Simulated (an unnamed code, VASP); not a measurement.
# Ta (Ta(310) slab) in two plane-wave programs, part 2 of 2

One calculation is typed for both programs; each brings its own data sets. How far apart do they land? The cell is taken from a series of runs on this material, whose earlier steps may have relaxed, scaled, displaced or heated it; both programs get it as it stands.

VASP 6.6.1 and the unnamed code.

So far: The starting structure; the unnamed code: single point, PBE; VASP: single point, PBE.

## 3. VASP: single point, PBE (continued)

Level of this step: PBE; plane waves and PAW (Ta_pv) (VASP).

Numbers of over 12 decimals in the logs are rounded to 6 here.

Parts of OUTCAR (step 3):

```text
ion  position               nearest neighbor table
   1  0.304  0.215  0.291-   3 2.69  15 2.69   2 2.80  14 2.80   4 3.09   2 3.25  13 3.32  13 3.32

  LATTYP: Found a simple monoclinic cell.
 ALAT       =     5.5055962787
 B/A-ratio  =     4.8221189233
 C/A-ratio  =     1.2060455696
 COS(beta)  =    -0.3015113924

 Subroutine GETGRP returns: Found  2 space group operations
 (whereof  1 operations were pure point group operations)

The static configuration has the point symmetry C_1 .
 The point group associated with its full space group is S_2 .

 Found     22 irreducible k-points:

   k-points           NKPTS =     22   k-points in BZ     NKDIM =     22   number of bands    NBANDS=    163

   dimension x,y,z NGX =    48 NGY =   36 NGZ =  180
   dimension x,y,z NGXF=    96 NGYF=   72 NGZF=  360

   ENCUT  =  400.0 eV  29.40 Ry    5.42 a.u.  10.83  8.98 43.29*2*pi/ulx,y,z

   NELECT =     264.0000    total number of electrons

 k-points in reciprocal lattice and weights: Automatic mesh
   0.00000000  0.00000000  0.00000000       0.024
   0.16666667  0.00000000  0.00000000       0.048
   0.33333333  0.00000000  0.00000000       0.048
   0.50000000  0.00000000  0.00000000       0.024
   0.00000000  0.14285714  0.00000000       0.048
   0.16666667  0.14285714  0.00000000       0.048
   0.33333333  0.14285714  0.00000000       0.048
   0.50000000  0.14285714  0.00000000       0.048
  -0.33333333  0.14285714  0.00000000       0.048
[...]
-0.33333333  0.42857143  0.00000000       0.048
  -0.16666667  0.42857143  0.00000000       0.048

 average (electrostatic) potential at core
       1 -41.9347       2 -41.8373       3 -41.2467       4 -41.4349       5 -41.3796
       6 -41.2739       7 -41.2739       8 -41.3796       9 -41.4349      10 -41.2467
      11 -41.8373      12 -41.9347      13 -41.9347      14 -41.8373      15 -41.2467
      16 -41.4349      17 -41.3796      18 -41.2739      19 -41.2739      20 -41.3796
      21 -41.4349      22 -41.2467      23 -41.8373      24 -41.9347

 E-fermi :   0.7073

 k-point     1 :       0.0000    0.0000    0.0000
  band No.  band energies     occupation
    ...
    125       0.5999      1.49066
    126       0.6069      1.46371
    127       0.7169      0.95206
    128       0.7269      0.90231
    129       0.7518      0.78084
    130       0.8799      0.30207
    131       0.8928      0.27045
    132       0.9195      0.21402
    133       0.9858      0.11626
    134       1.1019      0.03793
    ...

 k-point     2 :       0.1667    0.0000    0.0000
  band No.  band energies     occupation
    ...
    127       0.5821      1.55520
    128       0.5896      1.52865
    129       0.7666      0.71196
    130       0.7759      0.66997
    131       0.8005      0.56491
    132       0.8784      0.30601
    133       0.9592      0.14900
    134       0.9748      0.12894
    135       1.0312      0.07545
    136       1.0693      0.05214
    ...

 k-point     3 :       0.3333    0.0000    0.0000
  band No.  band energies     occupation
    ...
    131       0.5074      1.76136
    132       0.5893      1.52991
    133       0.6615      1.22514
    134       0.6929      1.07162
    135       0.7501      0.78932
    136       0.8278      0.46106
    137       0.9098      0.23329
    138       1.0056      0.09637
    139       1.0081      0.09409
    140       1.1682      0.01972
    ...

  Total      -11.4733425    -10.2595690     -0.3810145     -0.0292827     -0.4621357      0.0338642
  in kB      -19.8647074    -17.7632050     -0.6596806     -0.0506994     -0.8001321      0.0586318
  external PRESSURE =     -12.7625310 kB  Pullay stress =       0.0000000 kB

  energy-cutoff  :      400.00
  volume of cell :      925.38
      direct lattice vectors                 reciprocal lattice vectors
     6.640000000  0.000000000  0.000000000     0.150602410  0.047624672  0.000000000
    -1.660000000  5.249380000  0.000000000     0.000000000  0.190498687  0.000000000
     0.000000000  0.000000000 26.548640000     0.000000000  0.000000000  0.037666713

 POSITION                                       TOTAL-FORCE (eV/Angst)
 -----------------------------------------------------------------------------------
      1.66174      1.13066      7.71875        -0.002289      0.040861      0.011672
      1.66076      4.27856      8.52530         0.006431      0.002525     -0.001436
      0.00189      2.11498      9.59654        -0.010744     -0.023944     -0.028769
      1.66078      0.00803     10.60193         0.003027     -0.017354      0.010200
      1.66051      3.15787     11.71751         0.001740      0.000134      0.028045
     -0.00023      1.04515     12.76007         0.006471      0.019850      0.003246
      0.00023      4.20423     13.78857        -0.006471     -0.019850     -0.003246
      1.65949      2.09151     14.83113        -0.001740     -0.000134     -0.028045
      4.97922      5.24135     15.94671        -0.003027      0.017354     -0.010200
     -0.00189      3.13440     16.95210         0.010744      0.023944      0.028769
      1.65924      0.97082     18.02334        -0.006431     -0.002525      0.001436
      1.65826      4.11872     18.82989         0.002289     -0.040861     -0.011672
      4.98174      1.13066      7.71875        -0.002289      0.040861      0.011672
      4.98076      4.27856      8.52530         0.006431      0.002525     -0.001436
      3.32189      2.11498      9.59654        -0.010744     -0.023944     -0.028769
      4.98078      0.00803     10.60193         0.003027     -0.017354      0.010200
      4.98051      3.15787     11.71751         0.001740      0.000134      0.028045
      3.31977      1.04515     12.76007         0.006471      0.019850      0.003246
      3.32023      4.20423     13.78857        -0.006471     -0.019850     -0.003246
      4.97949      2.09151     14.83113        -0.001740     -0.000134     -0.028045
      1.65922      5.24135     15.94671        -0.003027      0.017354     -0.010200
      3.31811      3.13440     16.95210         0.010744      0.023944      0.028769
      4.97924      0.97082     18.02334        -0.006431     -0.002525      0.001436
      4.97826      4.11872     18.82989         0.002289     -0.040861     -0.011672
 -----------------------------------------------------------------------------------
    total drift:                                0.000000      0.000000      0.000000

  FREE ENERGIE OF THE ION-ELECTRON SYSTEM (eV)
  ---------------------------------------------------
  free  energy   TOTEN  =      -272.9690935547 eV

  energy  without entropy=     -272.0507622476  energy(sigma->0) =     -272.50992790

 total charge
# of ion       s       p       d       tot
------------------------------------------
    1        0.406   6.059   2.411   8.876
    2        0.371   6.121   2.329   8.821
    3        0.380   6.165   2.439   8.984
    4        0.369   6.181   2.345   8.894
    5        0.366   6.166   2.357   8.890
    6        0.366   6.167   2.369   8.902
    7        0.366   6.167   2.369   8.902
    8        0.366   6.166   2.357   8.890
    9        0.369   6.181   2.345   8.894
   10        0.380   6.165   2.439   8.984
   11        0.371   6.121   2.329   8.821
   12        0.406   6.059   2.411   8.876
   13        0.406   6.059   2.411   8.876
   14        0.371   6.121   2.329   8.821
   15        0.380   6.165   2.439   8.984
   16        0.369   6.181   2.345   8.894
   17        0.366   6.166   2.357   8.890
   18        0.366   6.167   2.369   8.902
   19        0.366   6.167   2.369   8.902
   20        0.366   6.166   2.357   8.890
   21        0.369   6.181   2.345   8.894
   22        0.380   6.165   2.439   8.984
   23        0.371   6.121   2.329   8.821
   24        0.406   6.059   2.411   8.876
--------------------------------------------------
tot          9.035 147.435  56.998 213.468

[... 3 further parts left out ...]
```

## 4. Comparison

Known differences besides the potentials themselves: the data sets hold 312 valence electrons in the unnamed code (on its default PAW (the set named soft_2) files) and 264 in VASP; the cutoff is 420 eV in the unnamed code and 400 eV in VASP. Total energies have different zeros and are not compared.

The largest component of a force difference here is 8 meV/Å. Where the cell holds vacuum, a pressure given here is an average over it and none of the material.

## 5. Results

```json
{
 "r.m.s. force difference (single point, PBE)": "3.3 meV/Å"
}
```

**Reading.** The r.m.s. force difference is 3.3 meV/Å (single point, PBE), within the 12 meV/Å picked in this series as the mark of a large difference. The data sets hold unlike numbers of valence electrons (312 in the unnamed code and 264 in VASP), so part of the differences may come from the potentials. How closely two codes agree says nothing of how well the functional describes the real material.

Wall times of the underlying runs (PBE, Ta, 24 atoms, k-mesh 6×7×1), on shared hosts:

| program | run | cutoff | hardware | wall time |
| --- | --- | --- | --- | --- |
| VASP | SCF | 400 eV | 4 MPI ranks of Intel Xeon Platinum 8488C (Sapphire Rapids) | not given |
| unnamed code | SCF and DOS | 420 eV | 1 × NVIDIA H100 80GB HBM3 with 6 threads of AMD EPYC 7R13 (Zen 3) | 12 s |

[Lines on the potential files, build, host, timing and source positions are cut from VASP's logs without a mark.]

[Logs are printed without paths, hosts, clocks, repeated set-up lines and the standing remarks that a program may print on its own settings, such as how far it seeks lower states.]

[Hosts, paths, dates, database ids (printed as entryN), source tags and the programs' standing remarks are cut or masked in the printed files.]

[VASP runs that did not converge can be left out without a line of their own.]
